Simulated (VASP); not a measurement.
# Li3TeAu (Pm-3m) in VASP: further runs

Li3TeAu is run at these levels: r2SCAN; tasks: single point, relaxation of cell and atoms.

Program: VASP 6.6.1. These are calculated values, not measurements. Logs are shortened: lines on timing, memory, paths and dates and some standing lists are left out, and cuts for length are marked.

### 1 The cell of the first run

The structure is cubic, space group Pm-3m (No. 221). Conventional cell: a = 5.162 Å, b = 5.162 Å, c = 5.162 Å, α = 90.00°, β = 90.00°, γ = 90.00°. Li (site symmetry 4/mmm) has 2 Te at 2.58 Å within 3.4 Å. Au (site symmetry m-3m) has 12 Li at 3.65 Å and 8 Te at 4.47 Å within 4.8 Å. Te (site symmetry m-3m) has 6 Li at 2.58 Å within 3.4 Å.

### 2 Single point, r2SCAN

Input file POSCAR:

```
Li3TeAu
1.0
    5.1619921794      0.0000000000      0.0000000000
    0.0000000000      5.1619921794      0.0000000000
    0.0000000000      0.0000000000      5.1619921794
Li Au Te
3 1 1
Direct
    0.5000000000      0.5000000000      0.0000000000
    0.0000000000      0.5000000000      0.5000000000
    0.5000000000      0.0000000000      0.5000000000
    0.0000000000      0.0000000000      0.0000000000
    0.5000000000      0.5000000000      0.5000000000
```

Input file INCAR.step1:

```
PREC = Accurate
ENCUT = 520
ISMEAR = 0
SIGMA = 0.02
LREAL = False
LASPH = True
NELM = 60
NBANDS = 21
GGA = PE
ALGO = Normal
EDIFF = 1E-4
LWAVE = True
LCHARG = False
```

Input file INCAR.step2:

```
PREC = Accurate
ENCUT = 520
EDIFF = 1E-6
ISMEAR = 0
SIGMA = 0.02
LREAL = False
LASPH = True
NELM = 60
ALGO = Normal
ISIF = 2
LWAVE = False
LCHARG = False
METAGGA = R2SCAN
LMIXTAU = True
NBANDS = 21
ISTART = 1
```

Input file KPOINTS:

```
regular mesh
0
Gamma
  6 6 6
```

Potentials or basis: VASP PAW PBE potentials, release 64 (Li_sv, Au, Te).

The run is started by

```bash
cat potpaw_PBE.64/Li_sv/POTCAR potpaw_PBE.64/Au/POTCAR potpaw_PBE.64/Te/POTCAR > POTCAR
cp INCAR.step1 INCAR
mpirun -np 1 vasp_std > vasp.out
cp INCAR.step2 INCAR
mpirun -np 1 vasp_std > vasp.out
```

OUTCAR:

```text
PREC = Accurate
   ENCUT = 520
   EDIFF = 1E-6
   ISMEAR = 0
   LREAL = False
   LASPH = True
   NELM = 60
   ISIF = 2
   METAGGA = R2SCAN
   ISTART = 1

 ion  position               nearest neighbor table
   1  0.500  0.500  0.000-   5 2.58   5 2.58
   2  0.000  0.500  0.500-   5 2.58   5 2.58
   3  0.500  0.000  0.500-   5 2.58   5 2.58
   4  0.000  0.000  0.000-
   5  0.500  0.500  0.500-   1 2.58   2 2.58   3 2.58   1 2.58   3 2.58   2 2.58

  LATTYP: Found a simple cubic cell.
 ALAT       =     5.1619921794

  Lattice vectors:

 A1 = (   5.1619921794,   0.0000000000,   0.0000000000)
 A2 = (   0.0000000000,   5.1619921794,   0.0000000000)
 A3 = (   0.0000000000,   0.0000000000,   5.1619921794)

Analysis of symmetry for initial positions (statically):
=====================================================================
 Subroutine PRICEL returns:
 Original cell was already a primitive cell.

 Routine SETGRP: Setting up the symmetry group for a
 simple cubic supercell.

 Subroutine GETGRP returns: Found 48 space group operations
 (whereof 48 operations were pure point group operations)
 out of a pool of 48 trial point group operations.

The static configuration has the point symmetry O_h .

Analysis of symmetry for dynamics (positions and initial velocities):
=====================================================================
 Subroutine PRICEL returns:
 Original cell was already a primitive cell.

 Routine SETGRP: Setting up the symmetry group for a
 simple cubic supercell.

 Subroutine GETGRP returns: Found 48 space group operations
 (whereof 48 operations were pure point group operations)
 out of a pool of 48 trial point group operations.

The dynamic configuration has the point symmetry O_h .

 Subroutine INISYM returns: Found 48 space group operations
 (whereof 48 operations are pure point group operations),
 and found     1 'primitive' translations

----------------------------------------------------------------------------------------

                                     Primitive cell

[... 78 lines left out ...]
   ions per type =               3   1   1
   NGX,Y,Z   is equivalent  to a cutoff of  12.88, 12.88, 12.88 a.u.
   NGXF,Y,Z  is equivalent  to a cutoff of  25.76, 25.76, 25.76 a.u.
 SYSTEM =  unknown system
   PREC   = accura    normal or accurate (medium, high low for compatibility)
   ISTART =      1    job   : 0-new  1-cont  2-samecut
   ICHARG =      0    charge: 1-file 2-atom 10-const
   ISPIN  =      1    spin polarized calculation?
   LNONCOLLINEAR =      F non collinear calculations
   LSORBIT =      F    spin-orbit coupling
   LASPH  =      T    aspherical Exc in radial PAW
   ENCUT  =  520.0 eV  38.22 Ry    6.18 a.u.   9.60  9.60  9.60*2*pi/ulx,y,z
   NELM   =     60;   NELMIN=  2; NELMDL=  0     # of ELM steps
   EDIFF  = 0.1E-05   stopping-criterion for ELM
   LREAL  =      F    real-space projection
[... 7 lines left out ...]
   TEBEG  =    0.0;   TEEND  =   0.0 temperature during run
   PSTRESS=    0.0 pullay stress
   NELECT =      26.0000    total number of electrons
   NUPDOWN=      -1.0000    fix difference up-down
   EMIN   =  10.00;   EMAX   =-10.00  energy-range for DOS
   EFERMI =   0.00;   METHOD = LEGACY
   ISMEAR =     0;   SIGMA  =   0.02  broadening in eV -4-tet -1-fermi 0-gaus
   EFERMI_NEDOS =   21; number of points for ismear=-14 and -15
   IALGO  =     38    algorithm
   IMIX   =      4    mixing-type and parameters
     AMIX     =   0.40;   BMIX     =  1.00
     AMIX_MAG =   1.60;   BMIX_MAG =  1.00
  volume/ion in A,a.u.               =      27.51       185.64
  Fermi-wavevector in a.u.,A,eV,Ry     =   0.939540  1.775473 12.010344  0.882735
  Thomas-Fermi vector in A             =   2.066862
   LORBIT       =      0    0 simple, 1 ext, 2 COOP (PROOUT), +10 PAW based schemes
   METAGGA = R2SCAN    functional components
   LHFCALC =     F    Hartree Fock is set to
   AEXX    =    0.0000 exact exchange contribution
   IVDW    =     0    specifies the selected vdW correction
   LEPSILON=     F    determine dielectric tensor
   LRPA    =     F    only Hartree local field effects (RPA)
 non-spin polarized calculation
 Gauss-broadening in eV      SIGMA  =   0.02
  energy-cutoff  :      520.00
  volume of cell :      137.55
 maximum number of plane-waves:      3755
 NGX is ok and might be reduce to    40
   NGX = 19   NGY = 19   NGZ = 19

 number of electron      25.9999983 magnetization

 Free energy of the ion-electron system (eV)
  ---------------------------------------------------
  ext. energy  EPLUGINS =         0.00000000
  ---------------------------------------------------
  free energy    TOTEN  =       -85.80999332 eV

  energy without entropy =      -85.80999332  energy(sigma->0) =      -85.80999332

 E-fermi :   1.2446     XC(G=0):  -7.8073

 val. band max:        1.0707357524   @ k =   0.5000   0.0000   0.0000
 cond. band min:       2.5969943522   @ k =   0.5000   0.5000   0.5000
 fundamental gap:      1.5262585998
 Fermi energy:         1.2445930633

 k-point     1 :       0.0000    0.0000    0.0000
  band No.  band energies     occupation
      1     -46.6791      2.00000
      2     -46.6763      2.00000
      3     -46.6763      2.00000
      4      -9.5347      2.00000
      5      -1.2015      2.00000
      6      -1.2015      2.00000
[... 469 lines left out ...]
     20       9.7399      0.00000
     21       9.7402      0.00000

------------------------ aborting loop because EDIFF is reached ----------------------------------------

  FORCE on cell =-STRESS in cart. coord.  units (eV):
  Direction    XX          YY          ZZ          XY          YZ          ZX
  --------------------------------------------------------------------------------------
  -------------------------------------------------------------------------------------
  Total       -0.0598942     -0.0598942     -0.0598942      0.0000000      0.0000000     -0.0000000
  in kB       -0.6976597     -0.6976597     -0.6976597      0.0000000      0.0000000     -0.0000000
  external PRESSURE =      -0.6976597 kB  Pullay stress =       0.0000000 kB

 VOLUME and BASIS-vectors are now :
 -----------------------------------------------------------------------------
  energy-cutoff  :      520.00
  volume of cell :      137.55
      direct lattice vectors                 reciprocal lattice vectors
     5.161992179  0.000000000  0.000000000     0.193723657  0.000000000  0.000000000
     0.000000000  5.161992179  0.000000000     0.000000000  0.193723657  0.000000000
     0.000000000  0.000000000  5.161992179     0.000000000  0.000000000  0.193723657

 POSITION                                       TOTAL-FORCE (eV/Angst)
 -----------------------------------------------------------------------------------
      2.58100      2.58100      0.00000         0.000000      0.000000      0.000000
      0.00000      2.58100      2.58100         0.000000      0.000000      0.000000
      2.58100      0.00000      2.58100         0.000000      0.000000      0.000000
      0.00000      0.00000      0.00000         0.000000      0.000000      0.000000
      2.58100      2.58100      2.58100         0.000000      0.000000      0.000000
 -----------------------------------------------------------------------------------
    total drift:                                0.000000      0.000000     -0.000000

  FREE ENERGIE OF THE ION-ELECTRON SYSTEM (eV)
  ---------------------------------------------------
  free  energy   TOTEN  =       -85.8099933236 eV

  energy  without entropy=      -85.8099933236  energy(sigma->0) =      -85.80999332
```

OUTCAR.step1:

```text
PREC = Accurate
   ENCUT = 520
   ISMEAR = 0
   LREAL = False
   LASPH = True
[... 705 lines left out ...]
      0.00000      2.58100      2.58100         0.000000      0.000000      0.000000
      2.58100      0.00000      2.58100         0.000000      0.000000      0.000000
      0.00000      0.00000      0.00000         0.000000      0.000000      0.000000
      2.58100      2.58100      2.58100         0.000000      0.000000      0.000000
 -----------------------------------------------------------------------------------
    total drift:                                0.000000      0.000000     -0.000000

  FREE ENERGIE OF THE ION-ELECTRON SYSTEM (eV)
  ---------------------------------------------------
  free  energy   TOTEN  =       -14.4228621936 eV

  energy  without entropy=      -14.4228621936  energy(sigma->0) =      -14.42286219
```

Run time: 1.8 min. Hardware: 1 thread of Intel Xeon 6975P-C (Granite Rapids), shared host; peak memory 0.3 GiB.

Results:

- Free energy: -85.8100 eV
- Band gap on the k mesh: 1.53 eV (least direct gap 2.02 eV)

Caveat: the cutoff is under 1.25 times the usual one of these potentials, so pressure, stress and relaxed cells hold a basis-set (Pulay) error; the PAW data sets were made with another functional, which shifts forces and pressure a little; spin-orbit coupling is left out, which moves the levels of the heavy elements. A k mesh can miss the band edges.

### 3 Relaxation of cell and atoms, r2SCAN

This run uses another cell than the first one, of 27.14 Å³/atom.

Edit POSCAR of step 2 so:

```diff
@@ -2,5 +2,5 @@
 1.0
-    5.1619921794      0.0000000000      0.0000000000
-    0.0000000000      5.1619921794      0.0000000000
-    0.0000000000      0.0000000000      5.1619921794
+    5.1390533881      0.0000000000      0.0000000000
+    0.0000000000      5.1390533881      0.0000000000
+    0.0000000000      0.0000000000      5.1390533881
 Li Au Te
```

Input file INCAR.step1:

```
PREC = Accurate ; ENCUT = 600
ISMEAR = 0 ; SIGMA = 0.02
LREAL = F ; LASPH = T
NELM = 100 ; GGA = PE
ALGO = Normal ; EDIFF = 1E-4
LWAVE = T ; LCHARG = F
```

Input file INCAR.step2:

```
PREC = Accurate ; ENCUT = 600
EDIFF = 1E-6 ; ISMEAR = 0
SIGMA = 0.02 ; LREAL = F
LASPH = T ; NELM = 100
ALGO = Normal ; ISIF = 3
LWAVE = F ; LCHARG = F
METAGGA = R2SCAN ; LMIXTAU = T
IBRION = 2 ; NSW = 100
EDIFFG = -0.005 ; ISTART = 1
```

Input file KPOINTS:

```
Automatic mesh
0
Gamma
  6 6 6
```

Potentials or basis: VASP PAW PBE potentials, release 64 (Li_sv, Au, Te).

The run is started by

```bash
cat potpaw_PBE.64/Li_sv/POTCAR potpaw_PBE.64/Au/POTCAR potpaw_PBE.64/Te/POTCAR > POTCAR
cp INCAR.step1 INCAR
mpirun -np 1 vasp_std > vasp.out
cp INCAR.step2 INCAR
mpirun -np 1 vasp_std > vasp.out
```

Wall time 4.5 min (1 thread of Intel Xeon 6975P-C (Granite Rapids), shared host); peak memory 0.33 GiB.

It converged, with:

```yaml
Free_energy: -85.8082 eV
Relaxed_volume: 27.41 Å³/atom
Relaxed_cell: a = 5.156 Å, b = 5.156 Å, c = 5.156 Å, α = 90.00°, β = 90.00°, γ = 90.00°
Space_group_after_relaxing_to_0.1_Å: Pm-3m (No. 221)
Energy_gained_by_relaxing: 0.1 meV/atom
Ionic_steps: 3
Pressure_after_relaxing: 0.0 GPa
Band_gap_on_the_k_mesh: 1.51 eV (least direct gap 2.02 eV)
```

The path:
| step | energy change (eV) | largest force (eV/Å) | pressure (GPa) | volume (Å³) |
| --- | --- | --- | --- | --- |
| 1 | 0.0000 | 0.0000 | 0.17 | 135.72 |
| 2 | -0.0004 | 0.0000 | 0.10 | 136.29 |
| 3 | -0.0005 | 0.0000 | 0.00 | 137.03 |

Final structure:
```
Li Au Te
1.0
     5.15553    0.00000    0.00000
     0.00000    5.15553    0.00000
     0.00000    0.00000    5.15553
Li Au Te
3 1 1
Direct
  0.50000 0.50000 0.00000
  0.00000 0.50000 0.50000
  0.50000 0.00000 0.50000
  0.00000 0.00000 0.00000
  0.50000 0.50000 0.50000
```

Levels at points of the mesh, in eV from the valence-band top:
```tsv
k point	band 10	band 11	band 12	band 13	band 14	band 15	band 16	band 17
(0.00, 0.00, 0.00)	-1.80	-1.67	-1.67	-1.67	5.00	5.00	5.00	5.09
(0.50, 0.00, 0.00)	-1.61	-1.43	-1.43	0.00	2.02	3.81	3.81	5.87
(0.50, 0.50, 0.00)	-1.73	-1.73	-1.61	-1.19	3.62	3.62	5.15	5.41
(0.50, 0.50, 0.50)	-1.25	-1.25	-1.25	-0.57	1.51	1.51	1.51	7.33
```

Caveat: the cutoff is under 1.25 times the usual one of these potentials, so pressure, stress and relaxed cells hold a basis-set (Pulay) error; the PAW data sets were made with another functional, which shifts forces and pressure a little; spin-orbit coupling is left out, which moves the levels of the heavy elements. A k mesh can miss the band edges.
